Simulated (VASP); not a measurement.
OSZICAR of a VASP run on HgS (cinnabar):

OSZICAR:
```
       N       E                     dE             d eps       ncg     rms          rms(c)
DAV:   1     0.351282227802E+03    0.35128E+03   -0.23056E+04   896   0.129E+03
DAV:   2    -0.397879099878E+00   -0.35168E+03   -0.34470E+03  1016   0.342E+02
DAV:   3    -0.191490019653E+02   -0.18751E+02   -0.18666E+02  1072   0.791E+01
DAV:   4    -0.193590509588E+02   -0.21005E+00   -0.20995E+00  1016   0.883E+00
DAV:   5    -0.193626624801E+02   -0.36115E-02   -0.36113E-02  1096   0.111E+00    0.188E+01
DAV:   6    -0.178855262907E+02    0.14771E+01   -0.41489E+00  1152   0.197E+01    0.142E+01
DAV:   7    -0.178877133863E+02   -0.21871E-02   -0.14992E+00  1072   0.598E+00    0.427E+00
DAV:   8    -0.178544271174E+02    0.33286E-01   -0.22632E-01  1056   0.389E+00    0.777E-01
DAV:   9    -0.178537363542E+02    0.69076E-03   -0.20766E-02  1040   0.135E+00    0.205E-01
DAV:  10    -0.178537049395E+02    0.31415E-04   -0.63630E-04  1080   0.147E-01    0.130E-01
DAV:  11    -0.178537320404E+02   -0.27101E-04   -0.81415E-04  1104   0.228E-01    0.739E-02
DAV:  12    -0.178536776870E+02    0.54353E-04   -0.22144E-04  1120   0.118E-01    0.259E-02
DAV:  13    -0.178536789481E+02   -0.12611E-05   -0.12108E-05  1000   0.159E-02    0.199E-02
DAV:  14    -0.178536788709E+02    0.77207E-07   -0.10424E-07   608   0.203E-03
   1 F= -.17853679E+02 E0= -.17853679E+02  d E =-.178537E+02
       N       E                     dE             d eps       ncg     rms          rms(c)
DAV:   1    -0.178551463666E+02   -0.14674E-02   -0.10044E-01   912   0.184E+00    0.222E-01
DAV:   2    -0.178546758275E+02    0.47054E-03   -0.21530E-03  1112   0.346E-01    0.107E-01
DAV:   3    -0.178544407181E+02    0.23511E-03   -0.20618E-04  1000   0.107E-01    0.574E-02
DAV:   4    -0.178543750026E+02    0.65715E-04   -0.97364E-05  1072   0.695E-02    0.169E-02
DAV:   5    -0.178543740762E+02    0.92635E-06   -0.12397E-05  1008   0.276E-02    0.109E-02
DAV:   6    -0.178543740196E+02    0.56596E-07   -0.74739E-07   600   0.578E-03
   2 F= -.17854374E+02 E0= -.17854374E+02  d E =-.695149E-03
       N       E                     dE             d eps       ncg     rms          rms(c)
DAV:   1    -0.178578610093E+02   -0.34869E-02   -0.37957E-01   904   0.358E+00    0.423E-01
DAV:   2    -0.178560950778E+02    0.17659E-02   -0.80465E-03  1104   0.666E-01    0.207E-01
DAV:   3    -0.178552118770E+02    0.88320E-03   -0.75256E-04   984   0.204E-01    0.113E-01
DAV:   4    -0.178549566736E+02    0.25520E-03   -0.37480E-04  1088   0.137E-01    0.333E-02
DAV:   5    -0.178549535797E+02    0.30939E-05   -0.48540E-05   984   0.542E-02    0.208E-02
DAV:   6    -0.178549533866E+02    0.19306E-06   -0.28001E-06   856   0.110E-02
   3 F= -.17854953E+02 E0= -.17854953E+02  d E =-.127452E-02
       N       E                     dE             d eps       ncg     rms          rms(c)
DAV:   1    -0.178564528279E+02   -0.14992E-02   -0.48799E-02   912   0.158E+00    0.257E-01
DAV:   2    -0.178554665920E+02    0.98624E-03   -0.31204E-03  1032   0.537E-01    0.972E-02
DAV:   3    -0.178553456977E+02    0.12089E-03   -0.29169E-04  1032   0.116E-01    0.860E-02
DAV:   4    -0.178553125760E+02    0.33122E-04   -0.49764E-05  1040   0.484E-02    0.148E-02
DAV:   5    -0.178553079251E+02    0.46509E-05   -0.19675E-05  1072   0.438E-02    0.923E-03
DAV:   6    -0.178553080922E+02   -0.16707E-06   -0.24589E-06   680   0.994E-03
   4 F= -.17855308E+02 E0= -.17855308E+02  d E =-.354706E-03
       N       E                     dE             d eps       ncg     rms          rms(c)
DAV:   1    -0.178577519050E+02   -0.24440E-02   -0.91718E-02   912   0.217E+00    0.351E-01
DAV:   2    -0.178559174805E+02    0.18344E-02   -0.58293E-03  1032   0.732E-01    0.133E-01
DAV:   3    -0.178556918938E+02    0.22559E-03   -0.54072E-04  1024   0.158E-01    0.118E-01
DAV:   4    -0.178556296708E+02    0.62223E-04   -0.92447E-05  1040   0.658E-02    0.203E-02
DAV:   5    -0.178556210347E+02    0.86360E-05   -0.36318E-05  1072   0.594E-02    0.125E-02
DAV:   6    -0.178556213682E+02   -0.33352E-06   -0.47208E-06   912   0.135E-02
   5 F= -.17855621E+02 E0= -.17855621E+02  d E =-.667982E-03
```

**Question.** Which electronic solver shows in the log?

**Answer.** It is blocked Davidson (ALGO = Normal, or the opening steps of other solvers). The INCAR had ALGO = Normal.

**Question.** Can the final energy be trusted as converged?

**Answer.** The run converged. It stopped with EDIFF = 1E-6, NELM = 100, NSW = 60 and EDIFFG = -0.02 after 5 ionic steps (LDA (Ceperley-Alder, Perdew-Zunger), plane waves, VASP's LDA PAW potentials (set 64)).

The compound is HgS in the cinnabar structure. This run relaxes it. Symmetry was kept, so distortions that lower it aren't found. The start is the result of an earlier pass.
